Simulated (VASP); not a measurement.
Given:

```yaml
crystal:
  lattice:
    - [6.24034, 0.00000, 0.00000]
    - [0.00000, 6.24034, 0.00000]
    - [0.00000, 0.00000, 6.24034]
  atoms:
    - { symbol: Cs, position: [0.00000, 0.00000, 0.00000] }
    - { symbol: Sn, position: [0.50000, 0.50000, 0.50000] }
    - { symbol: I, position: [0.50000, 0.00000, 0.50000] }
    - { symbol: I, position: [0.00000, 0.50000, 0.50000] }
    - { symbol: I, position: [0.50000, 0.50000, 0.00000] }
```

These are PBE GGA, VASP's PBE PAW potentials (set 64) (plane waves; VASP) values and carry that method's errors. Run with 480 eV cut-off, 6×6×6 Γ-centred mesh, Gaussian smearing of 0.050 eV, potentials Cs_sv Sn_d I.

Unless said otherwise, spin-orbit coupling is left out, though it shifts the bands of the heavy elements here.

Each row applies one change to this cell, which was relaxed at other settings and keeps the small stress of the first row; at a fixed cut-off the stress holds a Pulay part, so it need not integrate to ΔE exactly. Stress is in GPa, positive when the cell is compressed; gaps are those on the k-mesh, and 0.00 means metallic.

```
change                                    ΔE (meV/atom)    σxx    σyy   σzz  largest shear component, with its sign (GPa)  largest force (eV/Å)  gap (eV)
----------------------------------------  -------------  -----  -----  ----  --------------------------------------------  --------------------  --------
none                                                0.0   0.35   0.35  0.35                                          0.00                 0.000      0.38
biaxial strain of +0.5 % in the xy plane           -0.8   0.13   0.13  0.30                                          0.00                 0.000      0.41
biaxial strain of -0.5 % in the xy plane            1.4   0.59   0.59  0.41                                          0.00                 0.000      0.32
biaxial strain of -1.0 % in the xy plane            [?]    [?]    [?]   [?]                                           [?]                   [?]       [?]
biaxial strain of +1.5 % in the xy plane           -0.4  -0.26  -0.26  0.19                                          0.00                 0.000      0.48
biaxial strain of -1.5 % in the xy plane            6.6   1.11   1.11  0.53                                          0.00                 0.000      0.18
biaxial strain of +2.0 % in the xy plane            0.7  -0.44  -0.44  0.14                                          0.00                 0.000      0.50
biaxial strain of -2.0 % in the xy plane           10.3   1.39   1.39  0.59                                          0.00                 0.000      0.10
biaxial strain of +2.5 % in the xy plane            2.3  -0.61  -0.61  0.09                                          0.00                 0.000      0.53
biaxial strain of -2.5 % in the xy plane           14.9   1.68   1.68  0.66                                          0.00                 0.000      0.03
biaxial strain of +3.0 % in the xy plane            [?]    [?]    [?]   [?]                                           [?]                   [?]       [?]
biaxial strain of -3.0 % in the xy plane           20.3   1.98   1.98  0.73                                          0.00                 0.000      0.05
```

### Question
Fill in the missing entries.

### Answer

- biaxial strain of -1.0 % in the xy plane, ΔE (meV/atom): 3.6
- biaxial strain of -1.0 % in the xy plane, σxx: 0.84
- biaxial strain of -1.0 % in the xy plane, σyy: 0.84
- biaxial strain of -1.0 % in the xy plane, σzz: 0.47
- biaxial strain of -1.0 % in the xy plane, largest shear component, with its sign (GPa): 0.00
- biaxial strain of -1.0 % in the xy plane, largest force (eV/Å): 0.000
- biaxial strain of -1.0 % in the xy plane, gap (eV): 0.25
- biaxial strain of +3.0 % in the xy plane, ΔE (meV/atom): 4.4
- biaxial strain of +3.0 % in the xy plane, σxx: -0.77
- biaxial strain of +3.0 % in the xy plane, σyy: -0.77
- biaxial strain of +3.0 % in the xy plane, σzz: 0.04
- biaxial strain of +3.0 % in the xy plane, largest shear component, with its sign (GPa): 0.00
- biaxial strain of +3.0 % in the xy plane, largest force (eV/Å): 0.000
- biaxial strain of +3.0 % in the xy plane, gap (eV): 0.56

The gap lies at R in every row. Its trend shows it closing between -2.5 % and -3.0 %, so the 0.05 eV at -3.0 % is the splitting of the inverted band edges at R, not a sign that the crystal is still insulating.

Failed runs are left out, and for metals the shear rows, which the mesh's noise covers.

The compound is CsSnI3 in the cubic perovskite structure, the ideal cubic form; the compound distorts at low or room temperature.
